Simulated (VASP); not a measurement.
The input files of a VASP run:

### POSCAR
```
ZnF2
1
    4.7029400000     0.0000000000     0.0000000000
    0.0000000000     4.7029400000     0.0000000000
    0.0000000000     0.0000000000     3.1328900000
Zn F
2 4
Direct
  0.5002840000   0.5216780000   0.4709610000
  0.0067670000   0.0097140000  -0.0147320000
  0.6836890000   0.6827680000  -0.0170600000
  0.3053100000   0.2922720000   0.0235450000
  0.8056580000   0.1791120000   0.4961870000
  0.1982920000   0.8144560000   0.5410990000
```

**INCAR**
```
ALGO = Normal
EDIFF = 1E-6
ENCUT = 400
GGA = PE
ISIF = 2
ISMEAR = -1
LASPH = T
LCHARG = F
LMAXMIX = 4
LREAL = F
LWAVE = F
NELM = 100
PREC = Accurate
SIGMA = 0.02
SYSTEM = ZnF2
```

**KPOINTS**
```
Automatic mesh
0
Gamma
4 4 6
0 0 0
```

POTCAR, in this order: Zn F (PBE.64 set). Program: vasp_std.

Write an equivalent input for the unnamed code.

One equivalent input (not run):
Unnamed-code input:
```yaml
crystal:
  lattice:
    - [4.7029400, 0.0000000, 0.0000000]
    - [0.0000000, 4.7029400, 0.0000000]
    - [0.0000000, 0.0000000, 3.1328900]
  atoms:
    - { symbol: Zn, position: [0.5002840, 0.5216780, 0.4709610] }
    - { symbol: Zn, position: [0.0067670, 0.0097140, -0.0147320] }
    - { symbol: F, position: [0.6836890, 0.6827680, -0.0170600] }
    - { symbol: F, position: [0.3053100, 0.2922720, 0.0235450] }
    - { symbol: F, position: [0.8056580, 0.1791120, 0.4961870] }
    - { symbol: F, position: [0.1982920, 0.8144560, 0.5410990] }
kpoints:
  mp_grid: { grid: [4, 4, 6] }
hamiltonian:
  xc: pbe
  pseudopotentials: { kind: paw }
scf:
  occupations: { method: fermi_dirac, width: 0.02 }
  max_iter: 100
output: { forces: true, stress: true, eigenvalues: true }
```
Limits of the translation: each code has its own PAW files, so the cut-off isn't converted (ENCUT is set for VASP's; basis.ecutwfc is left out, and the unnamed code then takes the one that its files recommend); the unnamed code stops its SCF on the density residual and VASP on the energy change (EDIFF).

The structure comes from a computed database's ZnF2 entry; how it stands against other phases isn't given here. The cell was not relaxed at this level, atoms are displaced from their ideal sites.
